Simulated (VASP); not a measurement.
All values below come from PBEsol GGA, VASP's PBE PAW potentials (set 64) (plane waves; VASP).

The input files of a VASP run:

KPOINTS:
```
kpoints
0
Gamma
 8 8 6
```

**POSCAR**
```
PtTe2
1
    2.0132035486    -3.4869703898     0.0000000000
    2.0132035486     3.4869703898    -0.0000000000
   -0.0000000000     0.0000000000     5.0221221293
Te Pt
2 1
Direct
  0.3333330000   0.6666670000   0.2672825567
  0.6666670000   0.3333330000   0.7327174433
  0.0000000000   1.0000000000   0.0000000000
```

**INCAR**
```
ALGO  =  Normal
EDIFF  =  1E-7
EDIFFG  =  -0.01
ENCUT  =  480
GGA  =  PS
IBRION  =  2
ISIF  =  3
ISMEAR  =  1
LASPH  =  .TRUE.
LCHARG  =  .FALSE.
LMAXMIX  =  6
LREAL  =  .FALSE.
LWAVE  =  .FALSE.
NELM  =  100
NSW  =  40
PREC  =  Accurate
PSTRESS  =  20
SIGMA  =  0.1
SYSTEM  =  PtTe2
```

POTCAR, in this order: Te Pt (PBE.64 set). Program: vasp_std.

What VASP printed:

**OSZICAR**
```
       N       E                     dE             d eps       ncg     rms          rms(c)
DAV:   1     0.102485139047E+03    0.10249E+03   -0.90611E+03  1516   0.117E+03
DAV:   2    -0.116370285901E+02   -0.11412E+03   -0.11161E+03  1927   0.211E+02
DAV:   3    -0.156606934142E+02   -0.40237E+01   -0.39948E+01  1808   0.429E+01
DAV:   4    -0.157133731666E+02   -0.52680E-01   -0.52640E-01  1993   0.530E+00
DAV:   5    -0.157141257181E+02   -0.75255E-03   -0.75255E-03  1829   0.542E-01    0.143E+01
DAV:   6    -0.154023405717E+02    0.31179E+00   -0.26784E+00  1549   0.149E+01    0.936E+00
DAV:   7    -0.152923988352E+02    0.10994E+00   -0.64883E-01  1549   0.826E+00    0.397E+00
DAV:   8    -0.152602655810E+02    0.32133E-01   -0.80033E-02  1577   0.251E+00    0.106E+00
DAV:   9    -0.152585060866E+02    0.17595E-02   -0.91107E-03  1738   0.836E-01    0.494E-01
DAV:  10    -0.152584921999E+02    0.13887E-04   -0.12057E-03  1703   0.272E-01    0.781E-02
DAV:  11    -0.152584503876E+02    0.41812E-04   -0.22274E-04  1703   0.134E-01    0.276E-02
DAV:  12    -0.152584506399E+02   -0.25221E-06   -0.15921E-05  1626   0.299E-02    0.293E-02
DAV:  13    -0.152584506334E+02    0.64420E-08   -0.13102E-06  1745   0.773E-03    0.672E-03
DAV:  14    -0.152584498912E+02    0.74221E-06   -0.27245E-06  1563   0.156E-02    0.255E-03
DAV:  15    -0.152584499309E+02   -0.39706E-07   -0.14310E-07   848   0.280E-03
   1 F= -.14378268E+02 E0= -.14378105E+02  d E =-.143783E+02
```

File OUTCAR:
```
------------------------ aborting loop because EDIFF is reached ----------------------------------------
  FORCE on cell =-STRESS in cart. coord.  units (eV):
  Direction    XX          YY          ZZ          XY          YZ          ZX
  --------------------------------------------------------------------------------------
  Total        0.8856994      0.8856992      0.8890283     -0.0000000     -0.0000000     -0.0000000
  in kB       20.1253640     20.1253589     20.2010049     -0.0000000     -0.0000000     -0.0000000
  external PRESSURE =       0.1505760 kB  Pullay stress =      20.0000000 kB
  volume of cell :       70.51
      direct lattice vectors                 reciprocal lattice vectors
     2.013203549 -3.486970390  0.000000000     0.248360381 -0.143390951  0.000000000
     2.013203549  3.486970390  0.000000000     0.248360381  0.143390951  0.000000000
     0.000000000  0.000000000  5.022122129     0.000000000  0.000000000  0.199119013
  FREE ENERGIE OF THE ION-ELECTRON SYSTEM (eV)
  ---------------------------------------------------
  free  energy   TOTEN  =       -15.2584499309 eV

  energy  without entropy=      -15.2579617656  energy(sigma->0) =      -15.25828721
  enthalpy is  TOTEN    =       -14.3782676419 eV   P V=        0.8801822890

 reached required accuracy - stopping structural energy minimisation
```
(Selected blocks of OUTCAR.)

The compound is PtTe2 in the 1T layered structure. It was relaxed first under an external pressure of 2 GPa.
